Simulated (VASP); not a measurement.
VASP runs on SnS (space group Pnma) share one base input (PBE GGA, plane waves, VASP's PBE PAW potentials (set 64)) and change the settings named in each case.

INCAR:
```
ALGO  =  Normal
EDIFF  =  1E-6
ENCUT  =  300
GGA  =  PE
ISIF  =  2
ISMEAR  =  0
LASPH  =  .TRUE.
LCHARG  =  .FALSE.
LMAXMIX  =  4
LREAL  =  .FALSE.
LWAVE  =  .FALSE.
NELM  =  100
PREC  =  Accurate
SIGMA  =  0.01
SYSTEM  =  SnS
```

**POSCAR**
```
SnS
1
   11.3111370000     0.0000000000     0.0000000000
    0.0000000000     3.9287660000     0.0000000000
    0.0000000000     0.0000000000     4.5006270000
Sn S
4 4
Direct
  0.6216300000   0.2500000000   0.3695400000
  0.3783700000   0.7500000000   0.6304600000
  0.8783700000   0.7500000000   0.8695400000
  0.1216300000   0.2500000000   0.1304600000
  0.3475000000   0.2500000000   0.0106000000
  0.6525000000   0.7500000000   0.9894000000
  0.1525000000   0.7500000000   0.5106000000
  0.8475000000   0.2500000000   0.4894000000
```

**KPOINTS**
```
Automatic mesh
0
Gamma
2 5 5
0 0 0
```

POTCAR, in this order: Sn_d S (PBE.64 set). Program: vasp_std.

```tsv
change	E(σ→0) (eV/atom)	pressure (GPa)
base run	-4.4203	2.12
ENCUT = 525	-4.4215	2.44
GGA_COMPAT = .FALSE., LNONCOLLINEAR = .TRUE., LSORBIT = .TRUE., MAGMOM = 0.0 0.0 0.0 0.0 0.0 0.0 0.0 0.0 0.0 0.0 0.0 0.0 0.0 0.0 0.0 0.0 0.0 0.0 0.0 0.0 0.0 0.0 0.0 0.0, program vasp_ncl	-4.4416	2.09
KPOINTS 3×7×6 Γ-centred mesh	-4.4212	2.11
KPOINTS 2×6×5 Γ-centred mesh	-4.4193	[?]
KPOINTS 2×5×4 Γ-centred mesh	-4.4210	2.11
NBANDS = 48	-4.4203	2.12
```

Task: What belongs in the gaps?

Result: 
- KPOINTS 2×6×5 Γ-centred mesh, pressure (GPa): 2.15

Energies of different potentials or functionals have different zeros.  Unless said otherwise, spin-orbit coupling is left out, though it shifts the bands of the heavy elements here. The base run's pressure lies -0.32 GPa from that at 525 eV (Pulay error).

Left out are runs that ran out of time, are held back, or changed the cell or the kind of run, fixed moments of cells without a moment, rows past the twelfth, gaps on odd meshes, pressures of charged cells and columns that move by less than the noise.

The structure comes from a computed database's SnS entry; how it stands against other phases isn't given here. The cell was not relaxed at this level, its lattice was scaled by up to 2.5 %.
